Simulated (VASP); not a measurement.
A convergence study with VASP on TaC (rock salt): one setting is varied, all else stays as given below, so the limit is that of these other settings. The cell's lengths are 1 % over those of the tabulated start and one atom is moved, so it is off equilibrium.

```
TaC
1.0
    0.00000     2.25230     2.25230
    2.25230     0.00000     2.25230
    2.25230     2.25230     0.00000
Ta C
1 1
Direct
  0.00000   0.00000   0.00000
  0.48655   0.51345   0.51345
```

Method: LDA (Ceperley-Alder, Perdew-Zunger), VASP's LDA PAW potentials (set 64) (plane waves; VASP). The tightest run used: 1000 eV cut-off, 16×16×16 Γ-centred mesh, first-order Methfessel-Paxton smearing of 0.10 eV, potentials Ta_pv C.

Q: The settings run are ENCUT = 250; ENCUT = 300; ENCUT = 350; ENCUT = 400; ENCUT = 450; ENCUT = 500; ENCUT = 550; ENCUT = 600; ENCUT = 650; ENCUT = 700; ENCUT = 750; ENCUT = 800; ENCUT = 850; ENCUT = 1000. From which on does the stress (every component) stay within 0.2 GPa of the tightest run?

A: From ENCUT = 450 on: it is off by 0.16 there and by no more than 0.2 in any finer run, while ENCUT = 400 is off by 0.93.
| setting | E (eV/atom) | pressure (GPa) | plane waves | difference judged (GPa) |
|---|---|---|---|---|
| ENCUT = 250 | -12.1308 | -31.92 | 214 | 14.60 |
| ENCUT = 300 | -12.1143 | -24.65 | 290 | 7.31 |
| ENCUT = 350 | -12.1053 | -20.49 | 349 | 3.15 |
| ENCUT = 400 | -12.1044 | -18.27 | 431 | 0.93 |
| ENCUT = 450 | -12.1019 | -17.50 | 531 | 0.16 |
| ENCUT = 500 | -12.1009 | -17.32 | 604 | 0.02 |
| ENCUT = 550 | -12.1009 | -17.36 | 692 | 0.02 |
| ENCUT = 600 | -12.1016 | -17.43 | 778 | 0.09 |
| ENCUT = 650 | -12.1023 | -17.46 | 882 | 0.12 |
| ENCUT = 700 | -12.1030 | -17.46 | 982 | 0.12 |
| ENCUT = 750 | -12.1035 | -17.43 | 1090 | 0.09 |
| ENCUT = 800 | -12.1038 | -17.40 | 1211 | 0.06 |
| ENCUT = 850 | -12.1039 | -17.37 | 1304 | 0.03 |
| ENCUT = 1000 | -12.1040 | -17.34 | 1676 | 0.00 |

Left out are rungs that failed or repeat a setting and relaxations that didn't move; long series are thinned to 24 rows.

The compound is TaC in the rock salt structure. The cell was not relaxed at this level, it is distorted from the ideal structure. The electron count is odd and the run is not spin-polarised, which forces a metal.
